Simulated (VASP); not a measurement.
These are RPBE GGA, VASP's PBE PAW potentials (set 64) (plane waves; VASP) values and carry that method's errors.

The input files of a VASP run:

### INCAR
```
# general
SYSTEM  = TiSe2
PREC    = Accurate
ENCUT   = 520
LREAL   = F
LASPH   = T

# electronic loop
EDIFF   = 1E-7
NELM    = 100
ALGO    = Normal
LMAXMIX = 4

# smearing
ISMEAR  = 1
SIGMA   = 0.1

# functional
GGA     = RP

# ions
IBRION  = 2
NSW     = 30
ISIF    = 4
EDIFFG  = -0.01

# output
LWAVE   = F
LCHARG  = F
```

KPOINTS:
```
Automatic mesh
0
Gamma
10 10 4
0 0 0
```

**POSCAR**
```
TiSe2
1.0
  1.8087619458  -3.1328676627   0.0000000000
  1.8087619458   3.1328676627   0.0000000000
  0.0000000000   0.0000000000   7.7744041459
Ti Se
1 2
Cart
  0.0000000000   0.0000000000   0.0000000000
  1.8087619458   1.0442913095   1.5675170946
  1.8087619458  -1.0442913095   6.2068870513
```

POTCAR, in this order: Ti_sv Se (PBE.64 set). Program: vasp_std.

Output of the run:

OUTCAR:
```
 ion  position               nearest neighbor table
   1  0.000  0.000  0.000-   2 2.61   3 2.61   3 2.61   2 2.61   3 2.61   2 2.61
   2  0.333  0.667  0.202-   1 2.61   1 2.61   1 2.61
   3  0.667  0.333  0.798-   1 2.61   1 2.61   1 2.61
  LATTYP: Found a hexagonal cell.
 ALAT       =     3.6175239555
 C/A-ratio  =     2.1490954149
 Subroutine PRICEL returns:
 Original cell was already a primitive cell.
 Subroutine GETGRP returns: Found 12 space group operations
The static configuration has the point symmetry D_3d.
The dynamic configuration has the point symmetry D_3d.
 Subroutine INISYM returns: Found 12 space group operations
 Subroutine IBZKPT returns following result:
 Found     50 irreducible k-points:

 Following reciprocal coordinates:
            Coordinates               Weight
  0.000000  0.000000  0.000000      1.000000
  0.100000 -0.000000  0.000000      6.000000
  0.200000 -0.000000  0.000000      6.000000
  0.300000  0.000000  0.000000      6.000000
  0.400000  0.000000  0.000000      6.000000
  0.500000  0.000000  0.000000      3.000000
  0.100000  0.100000  0.000000      6.000000
  0.200000  0.100000  0.000000     12.000000
  0.300000  0.100000  0.000000     12.000000
  0.400000  0.100000  0.000000     12.000000
  0.200000  0.200000  0.000000      6.000000
  0.300000  0.200000  0.000000     12.000000
  0.400000  0.200000  0.000000      6.000000
  0.300000  0.300000  0.000000      6.000000
  0.000000  0.000000  0.250000      2.000000
  0.100000 -0.000000  0.250000      6.000000
 -0.000000  0.100000  0.250000      6.000000
  0.200000 -0.000000  0.250000      6.000000
 -0.000000  0.200000  0.250000      6.000000
  0.300000  0.000000  0.250000      6.000000
  0.000000  0.300000  0.250000      6.000000
  0.400000  0.000000  0.250000      6.000000
...
```

**OSZICAR**
```
       N       E                     dE             d eps       ncg     rms          rms(c)
DAV:   1     0.199336447075E+03    0.19934E+03   -0.11276E+04  1600   0.139E+03
DAV:   2    -0.805207109833E+00   -0.20014E+03   -0.19774E+03  1896   0.344E+02
DAV:   3    -0.200263689864E+02   -0.19221E+02   -0.18750E+02  2552   0.102E+02
DAV:   4    -0.206732240865E+02   -0.64686E+00   -0.64652E+00  2120   0.186E+01
DAV:   5    -0.207074151699E+02   -0.34191E-01   -0.34189E-01  2480   0.322E+00    0.121E+01
DAV:   6    -0.191673713726E+02    0.15400E+01   -0.53649E+01  2224   0.495E+01    0.142E+01
DAV:   7    -0.177251079194E+02    0.14423E+01   -0.45112E+01  2192   0.405E+01    0.553E+00
DAV:   8    -0.172407835306E+02    0.48432E+00   -0.55046E+00  2024   0.170E+01    0.199E+00
DAV:   9    -0.172145297533E+02    0.26254E-01   -0.19713E-01  1920   0.351E+00    0.989E-01
DAV:  10    -0.172069746165E+02    0.75551E-02   -0.11606E-01  2376   0.220E+00    0.242E-01
DAV:  11    -0.172077930681E+02   -0.81845E-03   -0.22243E-02  2064   0.109E+00    0.246E-01
DAV:  12    -0.172067888531E+02    0.10042E-02   -0.55984E-03  2104   0.522E-01    0.489E-02
DAV:  13    -0.172067667988E+02    0.22054E-04   -0.25798E-04  1680   0.141E-01    0.365E-02
DAV:  14    -0.172067468010E+02    0.19998E-04   -0.31629E-04  2440   0.105E-01    0.132E-02
DAV:  15    -0.172067454251E+02    0.13759E-05   -0.22030E-05  1896   0.363E-02    0.361E-03
DAV:  16    -0.172067458231E+02   -0.39803E-06   -0.94090E-07  2024   0.798E-03    0.239E-03
DAV:  17    -0.172067457753E+02    0.47796E-07   -0.51813E-07  1720   0.554E-03
   1 F= -.17206746E+02 E0= -.17206453E+02  d E =-.172067E+02
       N       E                     dE             d eps       ncg     rms          rms(c)
DAV:   1    -0.172121474192E+02   -0.54016E-02   -0.38404E-01  1600   0.309E+00    0.247E-01
DAV:   2    -0.172135526464E+02   -0.14052E-02   -0.17624E-02  1656   0.776E-01    0.131E-01
DAV:   3    -0.172135354016E+02    0.17245E-04   -0.11557E-03  2416   0.259E-01    0.781E-02
DAV:   4    -0.172135084335E+02    0.26968E-04   -0.39742E-04  2120   0.125E-01    0.649E-02
DAV:   5    -0.172135055336E+02    0.28999E-05   -0.10857E-04  1808   0.836E-02    0.115E-02
DAV:   6    -0.172135065718E+02   -0.10381E-05   -0.84198E-06  1776   0.235E-02    0.442E-03
DAV:   7    -0.172135069819E+02   -0.41019E-06   -0.86246E-07  2064   0.588E-03    0.314E-03
DAV:   8    -0.172135069639E+02    0.18001E-07   -0.35852E-07  1784   0.337E-03
   2 F= -.17213507E+02 E0= -.17213194E+02  d E =-.676119E-02
       N       E                     dE             d eps       ncg     rms          rms(c)
DAV:   1    -0.172145490797E+02   -0.10421E-02   -0.37639E-01  1600   0.306E+00    0.244E-01
DAV:   2    -0.172159200539E+02   -0.13710E-02   -0.17213E-02  1648   0.770E-01    0.132E-01
DAV:   3    -0.172159017162E+02    0.18338E-04   -0.10914E-03  2400   0.255E-01    0.776E-02
DAV:   4    -0.172158780497E+02    0.23667E-04   -0.38092E-04  2120   0.124E-01    0.651E-02
DAV:   5    -0.172158749052E+02    0.31445E-05   -0.11137E-04  1888   0.843E-02    0.113E-02
DAV:   6    -0.172158758569E+02   -0.95171E-06   -0.81110E-06  1752   0.235E-02    0.435E-03
DAV:   7    -0.172158762369E+02   -0.37996E-06   -0.94970E-07  2024   0.604E-03    0.307E-03
DAV:   8    -0.172158762044E+02    0.32512E-07   -0.35833E-07  1744   0.340E-03
   3 F= -.17215876E+02 E0= -.17215564E+02  d E =-.913043E-02
       N       E                     dE             d eps       ncg     rms          rms(c)
DAV:   1    -0.172257769503E+02   -0.99007E-02   -0.45279E-01  1600   0.711E+00    0.584E-01
DAV:   2    -0.172232708261E+02    0.25061E-02   -0.83416E-02  1792   0.208E+00    0.492E-01
DAV:   3    -0.172199497980E+02    0.33210E-02   -0.35981E-02  2216   0.135E+00    0.215E-01
DAV:   4    -0.172186449480E+02    0.13048E-02   -0.56226E-03  1904   0.462E-01    0.596E-02
DAV:   5    -0.172185750384E+02    0.69910E-04   -0.29271E-04  1800   0.129E-01    0.196E-02
DAV:   6    -0.172185519527E+02    0.23086E-04   -0.42177E-05  2240   0.414E-02    0.972E-03
DAV:   7    -0.172185425790E+02    0.93737E-05   -0.15900E-05  1960   0.307E-02    0.273E-03
DAV:   8    -0.172185416878E+02    0.89120E-06   -0.28444E-06  2080   0.122E-02    0.184E-03
DAV:   9    -0.172185415641E+02    0.12371E-06   -0.24882E-07  1800   0.428E-03    0.577E-04
DAV:  10    -0.172185414915E+02    0.72620E-07   -0.38812E-08  1040   0.205E-03
   4 F= -.17218541E+02 E0= -.17218224E+02  d E =-.266529E-02
       N       E                     dE             d eps       ncg     rms          rms(c)
DAV:   1    -0.172498065405E+02   -0.31265E-01   -0.18085E+00  1600   0.142E+01    0.118E+00
DAV:   2    -0.172402021511E+02    0.96044E-02   -0.34728E-01  1840   0.427E+00    0.992E-01
DAV:   3    -0.172262602332E+02    0.13942E-01   -0.14458E-01  2200   0.271E+00    0.425E-01
DAV:   4    -0.172211069725E+02    0.51533E-02   -0.20957E-02  1888   0.899E-01    0.119E-01
DAV:   5    -0.172208324974E+02    0.27448E-03   -0.11007E-03  1824   0.249E-01    0.377E-02
DAV:   6    -0.172207368597E+02    0.95638E-04   -0.16001E-04  2256   0.788E-02    0.194E-02
DAV:   7    -0.172206921337E+02    0.44726E-04   -0.75732E-05  1976   0.639E-02    0.585E-03
DAV:   8    -0.172206876936E+02    0.44401E-05   -0.12658E-05  2136   0.260E-02    0.361E-03
DAV:   9    -0.172206871938E+02    0.49985E-06   -0.10416E-06  2160   0.837E-03    0.127E-03
DAV:  10    -0.172206870264E+02    0.16740E-06   -0.14940E-07  1472   0.414E-03    0.385E-04
DAV:  11    -0.172206869835E+02    0.42929E-07   -0.23709E-08   936   0.134E-03
   5 F= -.17220687E+02 E0= -.17220391E+02  d E =-.481078E-02
```

### OUTCAR
```
------------------------ aborting loop because EDIFF is reached ----------------------------------------
  FORCE on cell =-STRESS in cart. coord.  units (eV):
  Direction    XX          YY          ZZ          XY          YZ          ZX
  --------------------------------------------------------------------------------------
  Total        0.0472840      0.0472840      0.0435727      0.0000000     -0.0000000      0.0000000
  in kB        0.8598129      0.8598129      0.7923278      0.0000000     -0.0000000      0.0000000
  external PRESSURE =       0.8373178 kB  Pullay stress =       0.0000000 kB
  volume of cell :       88.11
      direct lattice vectors                 reciprocal lattice vectors
     1.792810716 -3.105239311  0.000000000     0.278891684 -0.161018186  0.000000000
     1.792810716  3.105239311  0.000000000     0.278891684  0.161018186  0.000000000
    -0.000000000  0.000000000  7.913362505    -0.000000000  0.000000000  0.126368532
  FREE ENERGIE OF THE ION-ELECTRON SYSTEM (eV)
  ---------------------------------------------------
  free  energy   TOTEN  =       -17.2206869835 eV

  energy  without entropy=      -17.2197992612  energy(sigma->0) =      -17.22039108

 reached required accuracy - stopping structural energy minimisation
```
(Selected blocks of OUTCAR.)

File CONTCAR:
```
TiSe2
   1.00000000000000
     1.7928107155032587   -3.1052393111433512    0.0000000000000000
     1.7928107155032587    3.1052393111433512    0.0000000000000000
    -0.0000000000000000    0.0000000000000000    7.9133625051035210
  Ti              Se
     1     2
Direct
     0.0000000000000000    0.0000000000000000    1.0000000000000000
     0.3333330000000032    0.6666669999999968    0.1957384351620752
     0.6666669999999968    0.3333330000000032    0.8042615648379248
```

Without a dispersion term in the relaxation, distances and binding between the weakly bound layers, chains or molecules are unreliable, and so is what depends on them.

The compound is TiSe2 in the 1T layered structure. This cell is one point of a volume scan, at 1.03 of the reference volume. Symmetry was kept, so distortions that lower it aren't found.
